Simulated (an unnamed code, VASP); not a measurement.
# Sb: VASP beside the unnamed code

Wanted: the spread between two codes on one cell, functional and k mesh. Of the first pair: The cell is taken from a series of runs on this material, whose earlier steps may have relaxed, scaled, displaced or heated it; both programs get it as it stands.

Program: the unnamed code. Level of theory: plane waves, with VASP 6.6.1 beside it; PBE. Results are calculated unless marked as measured.

## 1. The structure

The cell holds 2 atoms: 2 Sb. Cell: a = 4.120 Å, b = 4.120 Å, c = 20.000 Å, α = 90.0°, β = 90.0°, γ = 120.0°. Vacuum lies along c.

## 2. The unnamed code: single point, PBE, pair 1

The unnamed code runs on its PAW soft_1 files.

A single point takes one fixed geometry, so differences don't come from the geometry; what else differs is listed under the comparison.

Input file input.yaml:

```yaml
crystal:
  lattice:
    - [4.12, 0.0, 0.0]
    - [-2.06, 3.56802, 0.0]
    - [0.0, 0.0, 20.0]
  atoms:
    - { symbol: Sb, position: [0.333333, 0.666667, 0.541] }
    - { symbol: Sb, position: [0.666667, 0.333333, 0.459] }
  periodic: [true, true, false]
kpoints:
  mp_grid: { grid: [6, 6, 1] }
hamiltonian:
  xc: pbe
  pseudopotentials: { kind: paw, paw: { folder: soft_1 } }
scf:
  occupations: { method: gaussian, width: 0.1 }
output:
  forces: true
  stress: true
  eigenvalues: true
```

The run is started by

```sh
$ dft run input.yaml --threads 4 --pin off --max-ram 16384MiB --backend cpu --events-out ev --progress --plain --runs-dir out
```

Numbers of over 12 decimals in the logs are rounded to 6 here.

The log of the run:

```text
Warning: crystal.periodic: the lattice vector that does not repeat stood 0.000° off the slab's normal, 20.000 Å along it as the deck builds it. The run solves the slab on a vector along the normal, 27.080 Å long, with every atom where it was (on the deck's vector they left 18.36 Å outside them, and the widest stretch free of ions among them is 1.64 Å). A fractional position that the run reports is one of the run's ce [...]
Warning: the atoms were moved onto the symmetric positions of the space group found under crystal.symmetry.tolerance 1.0e-5 (fractional; no operation is sought that the atoms, as they stand in a round, miss by more than twice it, and no atom is moved by as much as it), and the run uses the moved positions. Before a round's move an operation carried an atom to 4.12e-6 Å from where it should land, the largest such dist [...]
crystal.periodic: the lattice vector that does not repeat stood 0.000° off the slab's normal, 20.000 Å along it as the deck builds it. The run solves the slab on a vector along the normal, 27.080 Å long, with every atom where it was (on the deck's vector they left 18.36 Å outside them, and the widest stretch free of ions among them is 1.64 Å). A fractional position that the run reports is one of the run's cell, which [...]
Engine: dft, aarch64-unknown-linux-gnu
Pseudopotentials: kind: paw
Pseudopotential: Sb, paw, valence charge 15, recommended cutoff 420 eV (normal), soft_1/Sb.paw
Functional definition: PBE
  parameter kappa = 0.804
  parameter beta = 0.066725
  exchange = pbe_x(kappa = kappa, mu = beta*pi^2/3)
  correlation = pbe_c(beta = beta)
Crystal: 2 atoms, lattice volume = 398.083 Å³
Basis set: ecut = 420 eV, 7687 PW (Γ), exchange–correlation on 60×60×384 points (8 copies of the dense FFT grid, shifted against one another)
Bands: 19, of which v1, the nominal top of the filled ones, is band 15 counted from 1 (14 counted from 0)
Symmetry: 12 space group operations
Space group: P-3m1 (ITA 164), of the structure as read, at distance tolerance 7.4e-5 Å
k-points: 7 of 36
Non-local potential: Sb, projectors of the file, l = 0: 2, l = 1: 2, l = 2: 2, l = 3: 1
PAW form: soft (Blöchl's): semilocal exchange-correlation on the pseudo side does not see the compensation charge
PAW one-centre angular grid: Sb, 590 points (default); XC on 64 Gauss nodes
Initial density: superposition of atomic densities (neutral atoms: chi_scale 0, normalization atom)
Initial wavefunctions: pseudopotential atomic-orbital guess
Functional: x = pbe(κ = 0.804, μ = 0.219515), c = pbe(β = 0.066725)
iter 1 solved again at ethr=8.17e-4 eV; its pass at ethr=3.10e-3 eV (dr2=2.45e-1 eV) is discarded
SCF iter   1: F=—  HF=-12969.005653 eV  |F-HF|=—  |Δ(HF+E_count)|=         —  Δρ=7.66e-3  dr2=2.44e-1  ethr=8.17e-4  ⟨swp⟩=1.7  Hψ=1191  notcnv=0
preconditioner: auto → Resta (q_TF=auto, 1.773 Å⁻¹)  ε∞=1.5  [insulator: Δε(μ)=1.377 eV  Ē_g=7.966 eV  σ=0.100 eV  W_gap=1.00  n_scr=20 (ndim 8)  ℏωp=5.9 eV  f_vac=0.768  D(μ)=0.00/eV (n_scr^D=0)  ε∞_Penn≈1.5  vacuum switching on, ρ_ref=4.6e-3 e/Å³]
SCF iter   2: F=—  HF=-12968.978326 eV  |F-HF|=—  |Δ(HF+E_count)|=   2.73e-2  Δρ=3.99e-3  dr2=5.75e-2  ethr=8.13e-4  ⟨swp⟩=2.9  Hψ=190  notcnv=0
SCF iter   3: F=—  HF=-12968.975128 eV  |F-HF|=—  |Δ(HF+E_count)|=   3.20e-3  Δρ=5.61e-4  dr2=8.06e-4  ethr=1.92e-4  ⟨swp⟩=3.6  Hψ=283  notcnv=0
SCF iter   4: F=—  HF=-12968.975041 eV  |F-HF|=—  |Δ(HF+E_count)|=   8.74e-5  Δρ=1.26e-4  dr2=6.39e-5  ethr=2.69e-6  ⟨swp⟩=3.0  Hψ=272  notcnv=0
SCF iter   5: F=—  HF=-12968.975101 eV  |F-HF|=—  |Δ(HF+E_count)|=   6.00e-5  Δρ=2.56e-5  dr2=2.34e-6  ethr=2.13e-7  ⟨swp⟩=3.7  Hψ=284  notcnv=0
SCF iter   6: F=—  HF=-12968.975103 eV  |F-HF|=—  |Δ(HF+E_count)|=   2.79e-6  Δρ=5.92e-6  dr2=1.77e-7  ethr=7.80e-9  ⟨swp⟩=3.9  Hψ=273  notcnv=0
SCF iter   7: F=-12968.975103 eV  HF=-12968.975103 eV  |F-HF|=4.19e-9  |Δ(HF+E_count)|=   1.09e-7  Δρ=1.54e-6  dr2=1.21e-8  ethr=3.33e-10  ⟨swp⟩=13.0  Hψ=802  notcnv=0
SCF 1 converged in 7 iterations: F = -12968.975103 eV  dr2 = 1.21e-8
  greatest PAW one-centre occupation: 0.996 electrons in one spin orbital (limit 2), on the Sb atom at site 1 (counted from 0), in its partial waves of l = 2
SCF converged after 7 iterations
Free energy (F): -12968.975103 eV
Harris-Foulkes:  -12968.975103 eV  (|F-HF|=4.19e-9)
Internal energy: -12968.975103 eV  (E = F + TS)
E sigma→0 (E₀):  -12968.975103 eV
Fermi energy:    -4.165522 eV
--- Per-component energies (eV) ---
  E_band       = -757.195421
  E_kinetic    = 323.831244
  E_local      = -34707.525945  (includes V_loc(G=0)·N_el)
  E_nonlocal   = 779.349277
  E_hartree    = 16870.381571
  E_xc         = -196.374425
  E_vxc        = -179.592986  (∫ρ·V_xc dr)
  E_paw        = -9087.180064  (= ΣΔE_a)
  E_vpaw       = -714.031966  (= ΣTr[D̂ρ^β])
  E_aug_tail   = 0.000277  (compensation charges beyond the density's cutoff)
  E_ewald      = 13048.542962
  E_smearing   = -0.000000  (= −TS)
  E_closure    = -0.000000  (closes the sum)
  Σ components = -12968.975103   (vs F -12968.975103, Δ=0.00e0)
--- Forces (eV/Å), atoms counted from 1 ---
  atom   1  Sb    -0.00000000    -0.00000000    -0.06500754
  atom   2  Sb    -0.00000000     0.00000000     0.06500754
  max |Σ_I F_I| component: 1.85e-17 eV/Å
--- 2D stress c σ (N/m, compression-positive) ---
        0.063319      -0.000000       0.000000
       -0.000000       0.063319       0.000000
        0.000000       0.000000       0.000000
  P = ½ c Tr σ = 0.0633 N/m
--- Band table (eV; the first three rows and the last of 7) ---
  k-point 0: bands = [... 11 lower, -11.1319, -5.4195, -4.8046, -4.8046, -3.2198, -2.0249, -2.0249, -0.5273]
  k-point 1: bands = [... 11 lower, -11.1544, -6.5799, -5.3473, -5.3288, -3.0283, -1.5492 (-1.5492°), -1.5299, -0.1858]
  k-point 2: bands = [... 11 lower, -11.7043, -7.7999, -6.0692, -5.6535, -3.5180, -1.7337, -1.2552, 0.5555]
  k-point 6: bands = [... 11 lower, -13.2645, -8.2964, -6.6073, -6.6073, -3.3027, -1.2325, -1.2325, 1.8149]
  ° read free of the cell's end (the report's vacuum.weakly_bound_levels)
```

Wall time 1.7 s (4 threads of Arm Neoverse V1, shared host); peak memory 0.57 GiB.

## 3. VASP: single point, PBE, pair 1

The same cell, functional, mesh and smearing now go to VASP, with its own data sets.

Lines of VASP's logs that name or quote its potential files are left out.

Input file INCAR:

```
SYSTEM = Sb
PREC = Accurate
ENCUT = 400
EDIFF = 1E-06
NELM = 120
ISMEAR = 0
SIGMA = 0.1
LREAL = .FALSE.
ALGO = Normal
GGA = PE
NBANDS = 11
LORBIT = 11
LWAVE = .FALSE.
LCHARG = .FALSE.
ISIF = 2
LDIPOL = .TRUE.
IDIPOL = 3
DIPOL = 0.5 0.5 0.5
LVHAR = .TRUE.
LASPH = .TRUE.
GGA_COMPAT = .FALSE.
EFERMI = MIDGAP
NELMDL = -8
KPAR = 2
```

Input file POSCAR:

```
Sb
1.0
    4.1200000000      0.0000000000      0.0000000000
   -2.0600000000      3.5680200000      0.0000000000
    0.0000000000      0.0000000000     20.0000000000
Sb
2
Direct
    0.3333330000      0.6666670000      0.5410000000
    0.6666663333      0.3333336667      0.4590000000
```

Input file KPOINTS:

```
Automatic mesh
0
Gamma
6 6 1
0 0 0
```

Potentials, in the order of the species: Sb (PBE family, release 64).

The run is started by

```sh
$ mpirun -np 2 vasp_std
```

The log of the run:

```text
[banner, memory and clock lines left out]
running    2 mpi-ranks, on    1 nodes
 distrk:  each k-point on    1 cores,    2 groups
 distr:  one band on    1 cores,    1 groups

 POSCAR found type information on POSCAR Sb
 POSCAR found :  1 types and       2 ions
 LDA part: xc-table for (Slater+PW92), standard interpolation
 POSCAR, INCAR and KPOINTS ok, starting setup
 FFT: planning ... GRIDC
 FFT: planning ... GRID_SOFT
 FFT: planning ... GRID
 WAVECAR not read
 entering main loop
       N       E                     dE             d eps       ncg     rms          rms(c)
DAV:   1     0.433211069974E+02    0.43321E+02   -0.23987E+03   154   0.477E+02
DAV:   2    -0.496262097577E+01   -0.48284E+02   -0.46405E+02   258   0.825E+01
DAV:   3    -0.806491296276E+01   -0.31023E+01   -0.30963E+01   192   0.271E+01
DAV:   4    -0.813066371713E+01   -0.65751E-01   -0.65745E-01   192   0.481E+00
DAV:   5    -0.813268652670E+01   -0.20228E-02   -0.20228E-02   191   0.909E-01
DAV:   6    -0.813279308626E+01   -0.10656E-03   -0.10656E-03   211   0.172E-01
DAV:   7    -0.813280366028E+01   -0.10574E-04   -0.10574E-04   204   0.367E-02
DAV:   8    -0.813280377215E+01   -0.11187E-06   -0.11194E-06   160   0.347E-03    0.294E+00
DAV:   9    -0.810608850124E+01    0.26715E-01   -0.13175E-02   169   0.592E-01    0.182E+00
DAV:  10    -0.808781729298E+01    0.18271E-01   -0.35083E-02   175   0.961E-01    0.102E-01
DAV:  11    -0.808774040438E+01    0.76889E-04   -0.18099E-03   186   0.226E-01    0.398E-02
DAV:  12    -0.808752424937E+01    0.21616E-03   -0.32307E-04   189   0.909E-02    0.222E-02
DAV:  13    -0.808753477586E+01   -0.10526E-04   -0.67911E-05   183   0.375E-02    0.143E-02
DAV:  14    -0.808759207405E+01   -0.57298E-04   -0.37927E-05   163   0.222E-02    0.707E-03
DAV:  15    -0.808774514792E+01   -0.15307E-03   -0.28417E-05   166   0.211E-02    0.297E-03
DAV:  16    -0.808780326981E+01   -0.58122E-04   -0.37889E-06   182   0.799E-03    0.131E-03
DAV:  17    -0.808782460531E+01   -0.21335E-04   -0.11484E-06   193   0.397E-03    0.644E-04
DAV:  18    -0.808783481659E+01   -0.10211E-04   -0.77678E-07   187   0.249E-03    0.392E-04
DAV:  19    -0.808783731612E+01   -0.24995E-05   -0.25026E-07   198   0.128E-03    0.303E-04
DAV:  20    -0.808784122098E+01   -0.39049E-05   -0.10821E-07   172   0.812E-04    0.251E-04
DAV:  21    -0.808784253064E+01   -0.13097E-05   -0.22822E-08   145   0.393E-04    0.985E-05
DAV:  22    -0.808784351708E+01   -0.98644E-06   -0.33361E-08   161   0.390E-04
   1 F= -.80878435E+01 E0= -.80878435E+01  d E =-.911151E-20
```

Hardware: 2 MPI ranks of Intel Xeon 6975P-C (Granite Rapids), shared host.

Parts of OUTCAR (step 3):

```text
ion  position               nearest neighbor table
   1  0.333  0.667  0.541-   2 2.89   2 2.89   2 2.89
   2  0.667  0.333  0.459-   1 2.89   1 2.89   1 2.89

  LATTYP: Found a hexagonal cell.
 ALAT       =     4.1200000000
 C/A-ratio  =     4.8543689320

 Subroutine GETGRP returns: Found 12 space group operations
 (whereof 12 operations were pure point group operations)

The static configuration has the point symmetry D_3d.

 Found      7 irreducible k-points:

   k-points           NKPTS =      7   k-points in BZ     NKDIM =      7   number of bands    NBANDS=     11

   dimension x,y,z NGX =    28 NGY =   28 NGZ =  140
   dimension x,y,z NGXF=    56 NGYF=   56 NGZF=  280

   ENCUT  =  400.0 eV  29.40 Ry    5.42 a.u.   6.72  6.72 32.61*2*pi/ulx,y,z

   NELECT =      10.0000    total number of electrons

 k-points in reciprocal lattice and weights: Automatic mesh
   0.00000000  0.00000000  0.00000000       0.028
   0.16666667  0.00000000  0.00000000       0.167
   0.33333333  0.00000000  0.00000000       0.167
   0.50000000 -0.00000000  0.00000000       0.083
   0.16666667  0.16666667  0.00000000       0.167
   0.33333333  0.16666667  0.00000000       0.333
   0.33333333  0.33333333  0.00000000       0.056

 dipolmoment           0.000000      0.000000     -0.000000 electrons x Angstroem

 average (electrostatic) potential at core
       1 -94.7479       2 -94.7479

 E-fermi :  -1.8515

 k-point     1 :       0.0000    0.0000    0.0000
  band No.  band energies     occupation
      1     -13.7522      2.00000
      2      -8.7704      2.00000
      3      -3.0689      2.00000
      4      -2.4978      2.00000
      5      -2.4978      2.00000
      6      -0.9432      0.00000
      7       0.2962      0.00000
      8       0.2962      0.00000
      9       1.8252      0.00000
     10       2.0358      0.00000
    ...

 k-point     2 :       0.1667    0.0000    0.0000
  band No.  band energies     occupation
      1     -13.4608      2.00000
      2      -8.7984      2.00000
      3      -4.2806      2.00000
      4      -3.0416      2.00000
      5      -2.9755      2.00000
      6      -0.7160      0.00000
      7       0.7794      0.00000
      8       0.7798      0.00000
      9       2.1611      0.00000
     10       2.3668      0.00000
    ...

 k-point     3 :       0.3333    0.0000    0.0000
  band No.  band energies     occupation
      1     -12.6403      2.00000
      2      -9.3751      2.00000
      3      -5.4779      2.00000
      4      -3.7648      2.00000
      5      -3.2997      2.00000
      6      -1.2053      0.00000
      7       0.5827      0.00000
      8       1.0828      0.00000
      9       2.8907      0.00000
     10       2.9846      0.00000
    ...

  Total        0.0868951      0.0868949      0.0231247     -0.0000000     -0.0000000      0.0000000
  in kB        0.4735343      0.4735330      0.1260179     -0.0000000     -0.0000000      0.0000000
  external PRESSURE =       0.3576950 kB  Pullay stress =       0.0000000 kB

  energy-cutoff  :      400.00
  volume of cell :      294.00
      direct lattice vectors                 reciprocal lattice vectors
     4.120000000  0.000000000  0.000000000     0.242718447  0.140133744  0.000000000
    -2.060000000  3.568020000  0.000000000     0.000000000  0.280267487  0.000000000
     0.000000000  0.000000000 20.000000000     0.000000000  0.000000000  0.050000000

 POSITION                                       TOTAL-FORCE (eV/Angst)
 -----------------------------------------------------------------------------------
     -0.00000      2.37868     10.82000         0.000000     -0.000000      0.017134
      2.06000      1.18934      9.18000        -0.000000      0.000000     -0.017134
 -----------------------------------------------------------------------------------
    total drift:                                0.000713     -0.000412     -0.000000

  FREE ENERGIE OF THE ION-ELECTRON SYSTEM (eV)
  ---------------------------------------------------
  free  energy   TOTEN  =        -8.0878435171 eV

  energy  without entropy=       -8.0878435171  energy(sigma->0) =       -8.08784352

 vacuum level on the upper side and lower side of the slab         2.346         2.346

 total charge
# of ion       s       p       d       tot
------------------------------------------
    1        1.211   1.164   0.026   2.401
    2        1.211   1.164   0.026   2.401
--------------------------------------------------
tot          2.421   2.328   0.052   4.801

[... 3 further parts left out ...]
```

The run ends at a pressure of 0.04 GPa, with forces up to 0.017 eV/Å.

## 4. Comparison

Known differences besides the potentials themselves: the unnamed code cuts the interaction across the vacuum, VASP repeats the sheet with a dipole correction (LDIPOL); the data sets hold 30 valence electrons in the unnamed code (on its PAW soft_1 files) and 10 in VASP; the cutoff is 420 eV in the unnamed code and 400 eV in VASP. Total energies have different zeros and are not compared.

Compared:

```tsv
quantity	unnamed code	VASP	difference
gap on the k mesh (eV)	1.287	1.292	-0.006
```

The largest component of a force difference here is 82 meV/Å. A gap on the mesh is an upper bound, since the band edges may lie between its points. Where the cell holds vacuum, a pressure given here is an average over it and none of the material.

## 5. Further runs

Further runs change the set-up of one program: the unnamed code's method, potentials or start, or VASP's data sets, cutoff or form of LDA. The table gives the unnamed code less VASP for each quantity, since a change that brings one quantity closer may part another.

```tsv
run	r.m.s. force difference (meV/Å)	gap on the k mesh (eV)
as above	47	-0.0059
VASP with the data sets Sb_d_GW	0.79	-0.0019
```

## 6. The unnamed code: relaxation, PBE

The two programs are compared at the cell with which this relaxation starts, whose forces are those of its first step.

The structure compared here is the start of the unnamed-code relaxation; VASP solves that cell, so the two are compared at the walk's first step.

input.yaml, the sections that differ from step 2:

```yaml
crystal:
  lattice:
    - [3.9995598203, 0.0, 0.0]
    - [-1.9997799102, 3.4637204084, 0.0]
    - [0.0, 0.0, 27.08]
  atoms:
    - { symbol: Sb, position: [0.3333333333, 0.6666666667, 0.3999919441] }
    - { symbol: Sb, position: [0.6666666667, 0.3333333333, 0.3385604931] }
  periodic: [true, true, false]
kpoints:
  mp_grid: { grid: [9, 9, 1] }
scf:
  occupations: { method: gaussian, width: 0.02 }
relax:
  adjacent_minimum: "off"
  f_tol: 0.001
  max_steps: 60
# hamiltonian, output: as in step 2
```

The run is started by

```sh
$ dft run input.yaml --threads 4 --pin off --max-ram 16384MiB --backend cpu --events-out ev --progress --plain --runs-dir out
```

The log of the run:

```text
[...]
--- Relaxed structure (5 steps of the walk, 4 accepted, 0 SCFs on fresh bases) ---
  F+E_penalty+E_count = -12968.95811833 eV   max|allowed force component| = 2.630e-6 eV/Å
  cell:  # Å, volume = 375.1489 Å³
    - [3.999560, 2.8867487630690685e-11, 0.0]
    - [-1.999780, 3.463720, 0.0]
    - [0.0, 0.0, 27.08]
  atoms:
    - { symbol: Sb, position: [0.333333, 0.666667, 0.400276] }
    - { symbol: Sb, position: [0.666667, 0.333333, 0.338277] }
[key lines of the parts left out:]
SCF converged after 3 iterations
Free energy (F): -12968.958118 eV
Fermi energy:    -3.976854 eV
P = ½ c Tr σ = 1.3145 N/m
```

It took 7.1 s on 4 threads of Arm Neoverse V1, shared host; peak memory 0.59 GiB.

## 7. VASP: single point, PBE, start cell, pair 2

The same cell, functional, mesh and smearing now go to VASP, with its own data sets.

Edit INCAR of step 3 so:

```diff
@@ -6,3 +6,3 @@
 ISMEAR = 0
-SIGMA = 0.1
+SIGMA = 0.02
 LREAL = .FALSE.
@@ -17,3 +17,3 @@
 IDIPOL = 3
-DIPOL = 0.5 0.5 0.5
+DIPOL = 0.5 0.5 0.369
 LVHAR = .TRUE.
```

Input file POSCAR:

```
Sb
1.0
    3.9995598203      0.0000000000      0.0000000000
   -1.9997799102      3.4637204084      0.0000000000
    0.0000000000      0.0000000000     27.0800000000
Sb
2
Direct
    0.3333332339      0.6666666302      0.3999919498
    0.6666665673      0.3333332968      0.3385604874
```

Input file KPOINTS:

```
Automatic mesh
0
Gamma
9 9 1
0 0 0
```

The run is started by

```sh
$ mpirun -np 2 vasp_std
```

The log of the run:

```text
[... set-up lines as in an earlier step ...]
 entering main loop
       N       E                     dE             d eps       ncg     rms          rms(c)
DAV:   1     0.498152697847E+02    0.49815E+02   -0.22700E+03   264   0.453E+02
DAV:   2    -0.389538828364E+01   -0.53711E+02   -0.50334E+02   403   0.865E+01
DAV:   3    -0.805759725904E+01   -0.41622E+01   -0.41487E+01   387   0.303E+01
DAV:   4    -0.812103943596E+01   -0.63442E-01   -0.63425E-01   364   0.455E+00
[...]
DAV:  19    -0.806983392915E+01   -0.63887E-05   -0.10189E-07   340   0.879E-04    0.211E-04
DAV:  20    -0.806984127972E+01   -0.73506E-05   -0.29076E-07   282   0.117E-03    0.715E-05
DAV:  21    -0.806984209477E+01   -0.81504E-06   -0.10514E-08   296   0.277E-04
   1 F= -.80698421E+01 E0= -.80698421E+01  d E =0.000000E+00
```

Hardware: 2 MPI ranks of Intel Xeon 6975P-C (Granite Rapids), shared host.

(Continued in part 2 of 2.)

[Lines on the potential files, build, host, timing and source positions are cut from VASP's logs without a mark.]

[Logs are printed without paths, hosts, clocks, repeated set-up lines and the standing remarks that a program may print on its own settings, such as how far it seeks lower states.]

[Hosts, paths, dates, database ids (printed as entryN), source tags and the programs' standing remarks are cut or masked in the printed files.]

[VASP runs that did not converge can be left out without a line of their own.]
